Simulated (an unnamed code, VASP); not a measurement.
## CuF: VASP beside the unnamed code

One calculation is typed for both programs; each brings its own data sets. How far apart do they land? The cell is generated by rule, not measured, and may not be a known phase. Of the first pair: The two relaxations start from unlike cells of this crystal (the structure described is the unnamed code's start), so only their ends are compared.

Method: plane waves, with VASP 6.6.1 beside it; PBE, in the unnamed code.

### 1. Starting point

Symmetry: P6_3/mmc, No. 194, hexagonal system. The conventional cell has a = 3.346 Å, b = 3.346 Å, c = 4.830 Å, α = 90.00°, β = 90.00°, γ = 120.00°. Nearest to Cu lie 5 F at 1.93 to 2.42 Å. Nearest to F lie 5 Cu at 1.93 to 2.42 Å. Farther neighbours and most contacts between anions are not listed.

### 2. VASP: relaxation of cell and atoms, PBE, pair 1

The relaxed volume is the usual yardstick between codes: in a stiff, nearly cubic crystal its relative difference is about their pressure difference at one cell divided by the bulk modulus.

Lines of VASP's logs that name or quote its potential files are left out.

File INCAR:

```
SYSTEM = CuF
PREC = Accurate
ENCUT = 600
EDIFF = 1E-07
NELM = 120
ISMEAR = 0
SIGMA = 0.1
LREAL = .FALSE.
ALGO = Normal
GGA = PE
NBANDS = 24
LASPH = .TRUE.
LORBIT = 11
LWAVE = .FALSE.
LCHARG = .FALSE.
ISIF = 3
IBRION = 2
NSW = 80
EDIFFG = -0.005
GGA_COMPAT = .FALSE.
NELMIN = 4
KPAR = 2
```

File POSCAR:

```
CuF
1.0
    3.5539125459     -0.0000000334      0.0000000000
   -1.7769568329      3.0777785699      0.0000000000
    0.0000000000      0.0000000000      5.3608371215
Cu F
2 2
Direct
    0.3333333599      0.6666667663      0.2500000000
    0.6666666933      0.3333334329      0.7500000000
    0.6666666933      0.3333334329      0.2500000000
    0.3333333599      0.6666667663      0.7500000000
```

File KPOINTS:

```
Automatic mesh
0
Gamma
9 9 4
0 0 0
```

PAW data sets: Cu and F (PBE family, release 64).

Started as:

```sh
$ mpirun -np 2 vasp_std
```

Numbers of over 12 decimals in the logs are rounded to 6 here.

The log of the run:

```text
[banner, memory and clock lines left out]
running    2 mpi-ranks, on    1 nodes
 distrk:  each k-point on    1 cores,    2 groups
 distr:  one band on    1 cores,    1 groups

 POSCAR found type information on POSCAR CuF
 POSCAR found :  2 types and       4 ions
 LDA part: xc-table for (Slater+PW92), standard interpolation
 POSCAR, INCAR and KPOINTS ok, starting setup
 FFT: planning ... GRIDC
 FFT: planning ... GRID_SOFT
 FFT: planning ... GRID
 WAVECAR not read
 entering main loop
       N       E                     dE             d eps       ncg     rms          rms(c)
DAV:   1     0.380086945213E+03    0.38009E+03   -0.19193E+04  1736   0.235E+03
DAV:   2     0.376142529263E+02   -0.34247E+03   -0.32410E+03  1856   0.443E+02
DAV:   3    -0.146846001069E+02   -0.52299E+02   -0.50957E+02  2312   0.196E+02
DAV:   4    -0.159385464813E+02   -0.12539E+01   -0.12506E+01  2008   0.325E+01
DAV:   5    -0.159603048748E+02   -0.21758E-01   -0.21755E-01  2216   0.391E+00    0.816E+00
DAV:   6    -0.149236358499E+02    0.10367E+01   -0.10386E+01  2344   0.576E+01    0.620E+00
DAV:   7    -0.143197403881E+02    0.60390E+00   -0.34122E+00  2392   0.410E+01    0.174E+00
DAV:   8    -0.143124991982E+02    0.72412E-02   -0.17773E-01  1976   0.361E+00    0.809E-01
DAV:   9    -0.143024847095E+02    0.10014E-01   -0.25332E-02  2344   0.250E+00    0.178E-01
DAV:  10    -0.143027015229E+02   -0.21681E-03   -0.46994E-03  2568   0.963E-01    0.107E-01
DAV:  11    -0.143028653911E+02   -0.16387E-03   -0.12794E-03  2368   0.739E-01    0.745E-02
DAV:  12    -0.143027818395E+02    0.83552E-04   -0.30474E-04  2256   0.191E-01    0.824E-03
DAV:  13    -0.143027859124E+02   -0.40729E-05   -0.22790E-05  1912   0.426E-02    0.524E-03
DAV:  14    -0.143027865463E+02   -0.63385E-06   -0.17078E-06  2088   0.186E-02    0.186E-03
DAV:  15    -0.143027865223E+02    0.23937E-07   -0.48165E-07  1840   0.115E-02
   1 F= -.14302787E+02 E0= -.14296843E+02  d E =-.143028E+02
[... from here on, the cycles between the ionic steps are left out ...]
   2 F= -.14302838E+02 E0= -.14296901E+02  d E =-.511027E-04
   3 F= -.14302921E+02 E0= -.14296998E+02  d E =-.134087E-03
   4 F= -.14302881E+02 E0= -.14296989E+02  d E =-.948297E-04
   5 F= -.14302938E+02 E0= -.14297026E+02  d E =-.151434E-03
   6 F= -.14302964E+02 E0= -.14297054E+02  d E =-.262393E-04
   7 F= -.14303032E+02 E0= -.14297127E+02  d E =-.941509E-04
   8 F= -.14303118E+02 E0= -.14297223E+02  d E =-.179667E-03
 curvature:  -3.57 expect dE=-0.106E-03 dE for cont linesearch -0.190E-04
 ZBRENT: increasing intervall
 opt :   3.7078  next Energy=   -14.303108 (dE=-0.170E-03)
 bond charge predicted
       N       E                     dE             d eps       ncg     rms          rms(c)
DAV:   1    -0.143281898790E+02   -0.25072E-01   -0.55053E-01  2216   0.961E+00    0.123E+00
DAV:   2    -0.143100737608E+02    0.18116E-01   -0.16010E-01  2032   0.667E+00    0.515E-01
DAV:   3    -0.143045479542E+02    0.55258E-02   -0.34679E-02  2304   0.390E+00    0.284E-01
DAV:   4    -0.143033848817E+02    0.11631E-02   -0.14792E-03  2624   0.879E-01    0.121E-01
DAV:   5    -0.143030970607E+02    0.28782E-03   -0.45540E-04  2544   0.300E-01    0.230E-02
DAV:   6    -0.143030942752E+02    0.27856E-05   -0.36503E-05  2456   0.877E-02    0.103E-02
DAV:   7    -0.143030972061E+02   -0.29309E-05   -0.64247E-06  2280   0.220E-02    0.295E-03
DAV:   8    -0.143030972409E+02   -0.34783E-07   -0.70337E-07  2104   0.114E-02
   9 F= -.14303097E+02 E0= -.14297222E+02  d E =-.159285E-03
 curvature:   1.85 expect dE= 0.118E-04 dE for cont linesearch  0.847E-05
 trial: gam= 0.00000 g(F)=  0.883E-42 g(S)=  0.639E-05 ort =-0.528E-04 (trialstep = 0.876E+00)
 search vector abs. value=  0.639E-05
 reached required accuracy - stopping structural energy minimisation
```

From OUTCAR (step 2):

```text
ion  position               nearest neighbor table
   1  0.333  0.667  0.250-   3 2.05   3 2.05   3 2.05
   2  0.667  0.333  0.750-   4 2.05   4 2.05   4 2.05
   3  0.667  0.333  0.250-   1 2.05   1 2.05   1 2.05
   4  0.333  0.667  0.750-   2 2.05   2 2.05   2 2.05

  LATTYP: Found a hexagonal cell.
 ALAT       =     3.5539125459
 C/A-ratio  =     1.5084324817

 Subroutine GETGRP returns: Found 24 space group operations
 (whereof 12 operations were pure point group operations)

The static configuration has the point symmetry D_3d.
 The point group associated with its full space group is D_6h.

 Found     36 irreducible k-points:

   k-points           NKPTS =     36   k-points in BZ     NKDIM =     36   number of bands    NBANDS=     24

   dimension x,y,z NGX =    28 NGY =   28 NGZ =   48
   dimension x,y,z NGXF=    56 NGYF=   56 NGZF=   96

   ENCUT  =  600.0 eV  44.10 Ry    6.64 a.u.   7.10  7.10 10.71*2*pi/ulx,y,z

   NELECT =      36.0000    total number of electrons

 k-points in reciprocal lattice and weights: Automatic mesh
   0.00000000  0.00000000  0.00000000       0.003
   0.11111111 -0.00000000  0.00000000       0.019
   0.22222222  0.00000000  0.00000000       0.019
   0.33333333 -0.00000000  0.00000000       0.019
   0.44444444  0.00000000  0.00000000       0.019
   0.11111111  0.11111111  0.00000000       0.019
   0.22222222  0.11111111  0.00000000       0.037
   0.33333333  0.11111111  0.00000000       0.037
   0.44444444  0.11111111  0.00000000       0.019
[...]
0.33333333  0.22222222  0.50000000       0.037
   0.33333333  0.33333333  0.50000000       0.006

 average (electrostatic) potential at core
       1 -67.0478       2 -67.0478       3 -78.2622       4 -78.2622

 E-fermi :   2.6010

 k-point     1 :       0.0000    0.0000    0.0000
  band No.  band energies     occupation
    ...
     15       1.8160      2.00000
     16       2.5876      1.15026
     17       2.5876      1.15024
     18       2.6043      0.96338
     19       2.6043      0.96336
     20       5.7454      0.00000
     21       7.1205      0.00000
     22      13.8570      0.00000
     23      13.8570      0.00000
     24      14.3156      0.00000

 k-point     2 :       0.1111   -0.0000    0.0000
  band No.  band energies     occupation
    ...
     15       1.9748      2.00000
     16       2.4848      1.89976
     17       2.5127      1.78805
     18       2.5415      1.60003
     19       2.5498      1.53094
     20       6.0093      0.00000
     21       7.2149      0.00000
     22      12.4662      0.00000
     23      13.5401      0.00000
     24      13.7805      0.00000

 k-point     3 :       0.2222    0.0000    0.0000
  band No.  band energies     occupation
    ...
     14       1.7831      2.00000
     15       2.0775      2.00000
     16       2.2152      2.00000
     17       2.3294      1.99988
     18       2.3791      1.99830
     19       2.8951      0.00003
     20       6.7216      0.00000
     21       7.5249      0.00000
     22      10.5655      0.00000
     23      12.6586      0.00000
    ...

  Total       -0.0081176     -0.0081176     -0.0199456      0.0000000      0.0000000      0.0000000
  in kB       -0.2196517     -0.2196517     -0.5396990      0.0000000      0.0000000      0.0000000
  external PRESSURE =      -0.3263341 kB  Pullay stress =       0.0000000 kB

  energy-cutoff  :      600.00
  volume of cell :       59.21
      direct lattice vectors                 reciprocal lattice vectors
     3.547018727 -0.000000032 -0.000000000     0.281926903  0.162770623 -0.000000000
    -1.773509921  3.071808347 -0.000000000     0.000000003  0.325541145 -0.000000000
     0.000000000  0.000000000  5.434354811     0.000000000  0.000000000  0.184014485

 POSITION                                       TOTAL-FORCE (eV/Angst)
 -----------------------------------------------------------------------------------
     -0.00000      2.04787      1.35859         0.000000     -0.000000      0.000000
      1.77351      1.02394      4.07577         0.000000      0.000000      0.000000
      1.77351      1.02394      1.35859        -0.000000     -0.000000      0.000000
     -0.00000      2.04787      4.07577        -0.000000      0.000000      0.000000
 -----------------------------------------------------------------------------------
    total drift:                                0.000192     -0.000734     -0.000012

  FREE ENERGIE OF THE ION-ELECTRON SYSTEM (eV)
  ---------------------------------------------------
  free  energy   TOTEN  =       -14.3030972409 eV

  energy  without entropy=      -14.2913475339  energy(sigma->0) =      -14.29722239

 reached required accuracy - stopping structural energy minimisation

 total charge
# of ion       s       p       d       tot
------------------------------------------
    1        0.222   0.164   9.392   9.779
    2        0.222   0.164   9.392   9.779
    3        1.736   4.304   0.000   6.040
    4        1.736   4.304   0.000   6.040
--------------------------------------------------
tot          3.918   8.935  18.785  31.638

[... 3 further parts left out ...]
```

CONTCAR:

```
CuF
   1.00000000000000
     3.5470187270012974   -0.0000000320096735   -0.0000000000000000
    -1.7735099212165182    3.0718083468766446   -0.0000000000000000
     0.0000000000000000    0.0000000000000000    5.4343548105280881
  Cu              F
     2     2
Direct
     0.3333333599000028    0.6666667662999970    0.2500000000000000
     0.6666666933000016    0.3333334328999982    0.7500000000000000
     0.6666666933000016    0.3333334328999982    0.2500000000000000
     0.3333333599000028    0.6666667662999970    0.7500000000000000
```

This run has no spin polarisation, so a moment on Cu, if there is one, isn't seen. The k-mesh is coarse for a metal. Oxides and halides of Cu are often magnetic insulators, and a metal at this level, without U or exact exchange, may be an artefact.

### 3. The unnamed code: relaxation of cell and atoms, PBE, pair 1

The unnamed code runs on its default PAW (the set named soft_2) files.

Its own start cell and the same functional, mesh and smearing now go to the unnamed code, which takes its cutoff from its data sets.

File input.yaml:

```yaml
crystal:
  lattice:
    - [3.34632, 0.0, 0.0]
    - [-1.67316, 2.898, 0.0]
    - [0.0, 0.0, 4.83]
  atoms:
    - { symbol: Cu, position: [0.333333, 0.666667, 0.25] }
    - { symbol: Cu, position: [0.666667, 0.333333, 0.75] }
    - { symbol: F, position: [0.666667, 0.333333, 0.25] }
    - { symbol: F, position: [0.333333, 0.666667, 0.75] }
kpoints:
  mp_grid: { grid: [9, 9, 4] }
hamiltonian:
  xc: pbe
scf:
  occupations: { method: gaussian, width: 0.1 }
output:
  forces: true
  stress: true
  eigenvalues: true
relax:
  adjacent_minimum: "off"
  f_tol: 0.05
  max_steps: 80
  cell: { stress_tol: 0.5 }
```

Started as:

```sh
$ dft run input.yaml --threads 4 --pin off --max-ram 7168MiB --backend cpu --events-out ev --progress --plain --runs-dir out
```

The log of the run:

```text
Warning: the atoms were moved onto the symmetric positions of the space group found under crystal.symmetry.tolerance 1.0e-5 (fractional; no operation is sought that the atoms, as they stand in a round, miss by more than twice it, and no atom is moved by as much as it), and the run uses the moved positions. Before a round's move an operation carried an atom to 3.35e-6 Å from where it should land, the largest such dist [...]
The last accepted step is kept in <dir> (removed where the run ends without a failure and the disk answers)
Engine: dft, aarch64-unknown-linux-gnu
Pseudopotentials: kind: paw
Pseudopotential: Cu, paw, valence charge 19, recommended cutoff 420 eV (normal), Cu.paw
Pseudopotential: F, paw, valence charge 7, recommended cutoff 420 eV (normal), F.paw
Functional definition: PBE
  parameter kappa = 0.804
  parameter beta = 0.066725
  exchange = pbe_x(kappa = kappa, mu = beta*pi^2/3)
  correlation = pbe_c(beta = beta)
Crystal: 4 atoms, lattice volume = 46.840 Å³
Basis set: ecut = 420 eV, 917 PW (Γ), exchange–correlation on 48×48×72 points (8 copies of the dense FFT grid, shifted against one another)
Bands: 32, of which v1, the nominal top of the filled ones, is band 26 counted from 1 (25 counted from 0)
Symmetry: 24 space group operations
Space group: P63/mmc (ITA 194), of the structure as read, at distance tolerance 3.6e-5 Å
k-points: 36 of 324
Non-local potential: Cu, projectors of the file, l = 0: 3, l = 1: 2, l = 2: 3, l = 3: 1
Non-local potential: F, projectors of the file, l = 0: 2, l = 1: 2, l = 2: 1
PAW form: soft (Blöchl's): semilocal exchange-correlation on the pseudo side does not see the compensation charge
PAW one-centre angular grid: Cu, 590 points (default); XC on 64 Gauss nodes
PAW one-centre angular grid: F, 110 points (default); XC on 64 Gauss nodes
Initial density: superposition of atomic densities (neutral atoms: chi_scale 0, normalization atom), corrected by the library's trained network
Initial wavefunctions: pseudopotential atomic-orbital guess
Functional: x = pbe(κ = 0.804, μ = 0.219515), c = pbe(β = 0.066725)
[...]
SCF iter   4: F=—  HF=-14864.643521 eV  |F-HF|=—  |Δ(HF+E_count)|=   3.57e-6  Δρ=3.52e-5  dr2=6.05e-7  ethr=7.73e-8  ⟨swp⟩=2.0  Hψ=1516  notcnv=0
SCF iter   5: F=—  HF=-14864.643521 eV  |F-HF|=—  |Δ(HF+E_count)|=   4.21e-7  Δρ=1.95e-5  dr2=1.85e-7  ethr=1.16e-9  ⟨swp⟩=2.0  Hψ=1564  notcnv=0
SCF iter   6: F=—  HF=-14864.643521 eV  |F-HF|=—  |Δ(HF+E_count)|=   1.06e-7  Δρ=4.98e-6  dr2=1.11e-8  ethr=3.56e-10  ⟨swp⟩=2.0  Hψ=1724  notcnv=0
SCF iter   7: F=-14864.643521 eV  HF=-14864.643521 eV  |F-HF|=1.85e-9  |Δ(HF+E_count)|=   2.16e-9  Δρ=2.10e-6  dr2=1.70e-9  ethr=7.69e-12  ⟨swp⟩=4.0  Hψ=3614  notcnv=0
SCF 9 converged in 7 iterations: F = -14864.643521 eV  dr2 = 1.70e-9
relax step   9: F+E_penalty+E_count = -14864.64352080 eV  Δ(F+E_penalty+E_count) = -1.529e-2 eV  max|allowed force component| = 7.401e-17 eV/Å  Δτ_max = 0.0000 Å  P = +0.106 GPa  Ω = 58.345 Å³  stress off target by 6.29e-1 GPa  SCF on the basis re-selected at this cell (its energy is not comparable with the rows above)  (7 SCF iters)
[...]
relax step  10: F+E_penalty+E_count = -14864.64387703 eV  Δ(F+E_penalty+E_count) = -3.562e-4 eV  max|allowed force component| = 1.434e-16 eV/Å  Δτ_max = 0.0000 Å  P = +0.005 GPa  Ω = 58.948 Å³  energy of the carried Pulay correction = -2.152e-3 eV  (5 SCF iters, dr2 threshold 4.00e-7 eV, accepted)
[...]
relax step  11: F+E_penalty+E_count = -14864.64638366 eV  Δ(F+E_penalty+E_count) = -2.507e-3 eV  max|allowed force component| = 1.446e-16 eV/Å  Δτ_max = 0.0000 Å  P = +0.021 GPa  Ω = 58.948 Å³  stress off target by 3.11e-1 GPa  SCF on the basis re-selected at this cell (its energy is not comparable with the rows above)  (7 SCF iters)
basis re-selected at this cell: Δ(F+E_penalty+E_count) = -2.507e-3 eV, ΔP = +0.016 GPa vs the last step (what re-selecting the basis moved, of the pressure what is left beyond the Pulay correction that the steps carried, after the strain that the cell walked since its last selection, with what the two solves' SCF thresholds leave and, on support functions, any second-order correction that the steps lacked; it is no measure of the basis error at this ecutwfc). The dense FFT grid was sized anew with the basis: this SCF ran on 24×24×40 points, the steps before it on 24×24×36, so part of this shift can come from that change (see relax.cell in the input reference). [rest of the remark cut]
SCF converged after 7 iterations
Free energy (F): -14864.646384 eV
Harris-Foulkes:  -14864.646384 eV  (|F-HF|=2.58e-10)
Internal energy: -14864.634644 eV  (E = F + TS)
E sigma→0 (E₀):  -14864.640514 eV
Entropy (-TS):   -0.011739 eV (-2.935 meV/atom)
Fermi energy:    7.135677 eV
--- Per-component energies (eV) ---
  E_band       = -1079.638323
  E_kinetic    = 1010.108811
  E_local      = -11703.175430  (includes V_loc(G=0)·N_el)
  E_nonlocal   = 972.070612
  E_hartree    = 5085.471237
  E_xc         = -330.093518
  E_vxc        = -423.997672  (∫ρ·V_xc dr)
  E_paw        = -3764.450967  (= ΣΔE_a)
  E_vpaw       = -1105.593571  (= ΣTr[D̂ρ^β])
  E_aug_tail   = 0.004732  (compensation charges beyond the density's cutoff)
  E_ewald      = -6134.570121
  E_smearing   = -0.011739  (= −TS)
  E_closure    = 0.000000  (closes the sum)
  Σ components = -14864.646384   (vs F -14864.646384, Δ=0.00e0)
--- Forces (eV/Å), atoms counted from 1 ---
  atom   1  Cu     0.00000000     0.00000000    -0.00000000
  atom   2  Cu     0.00000000    -0.00000000     0.00000000
  atom   3  F      0.00000000     0.00000000    -0.00000000
  atom   4  F     -0.00000000    -0.00000000     0.00000000
  max |Σ_I F_I| component: 1.39e-17 eV/Å
--- Stress (GPa, compression-positive) ---
       -0.124354      -0.000000      -0.000000
       -0.000000      -0.124354       0.000000
       -0.000000       0.000000       0.310901
  P = ⅓ Tr σ = 0.0207 GPa (0.207 kbar)
--- Band table (eV; the first three rows and the last of 36) ---
  k-point 0: bands = [... 22 lower, 6.3573, 7.1216, 7.1216, 7.1387, 7.1387, 10.3257, 11.7021, 18.3822, ... 2 higher]
  k-point 1: bands = [... 22 lower, 6.4370, 7.1237, 7.1237, 7.1358, 7.1358, 9.0799, 13.1943, 18.3575, ... 2 higher]
  k-point 2: bands = [... 22 lower, 7.1293, 7.1293, 7.1293, 7.1293, 7.4662, 7.4662, 15.6544, 15.6544, ... 2 higher]
  k-point 35: bands = [... 22 lower, 6.4356, 6.4356, 6.4719, 6.4719, 12.3271, 12.3271, 12.8400, 12.8400, ... 2 higher]
--- Relaxed structure (8 steps of the walk, 8 accepted, 3 SCFs on fresh bases) ---
  F+E_penalty+E_count = -14864.64638366 eV   max|allowed force component| = 1.446e-16 eV/Å   (the final SCF, on the basis selected at the relaxed cell)
  cell:  # Å, volume = 58.9478 Å³
    - [3.547521, 0, 0.0]
    - [-1.773761, 3.072243, 9.648227677019944e-18]
    - [0.0, 1.6080384652056756e-17, 5.408628]
  atoms:
    - { symbol: Cu, position: [0.333333, 0.666667, 0.250000] }
    - { symbol: Cu, position: [0.666667, 0.333333, 0.750000] }
    - { symbol: F, position: [0.666667, 0.333333, 0.250000] }
    - { symbol: F, position: [0.333333, 0.666667, 0.750000] }
```

Wall time 10 s (4 threads of Arm Neoverse V2, shared host).

In the SCF lines HF is the Harris–Foulkes energy and dr2 the Hartree energy of the density residual, in eV; the loop may stop once dr2 is under the threshold and the program's other checks hold. Hψ counts applications of the Hamiltonian.

### 4. Differences

Known differences besides the potentials themselves: the data sets hold 52 valence electrons in the unnamed code (on its default PAW (the set named soft_2) files) and 36 in VASP; the cutoff is 420 eV in the unnamed code and 600 eV in VASP; the unnamed code adds a Pulay correction to the stress that steers its cell, VASP none. Total energies have different zeros and are not compared.

Compared:

```
                                         quantity  unnamed  VASP  difference
                                      volume (Å³)   58.95  59.21     -0.45 %
edge a after relaxation, in the typed setting (Å)   3.547  3.547     +0.01 %
edge c after relaxation, in the typed setting (Å)   5.409  5.434     -0.47 %
```

(Part 1 of 2 ends here.)

[Lines on the potential files, build, host, timing and source positions are cut from VASP's logs without a mark.]

[Logs are printed without paths, hosts, clocks, repeated set-up lines and the standing remarks that a program may print on its own settings, such as how far it seeks lower states.]

[Hosts, paths, dates, database ids (printed as entryN), source tags and the programs' standing remarks are cut or masked in the printed files.]

[VASP runs that did not converge can be left out without a line of their own.]
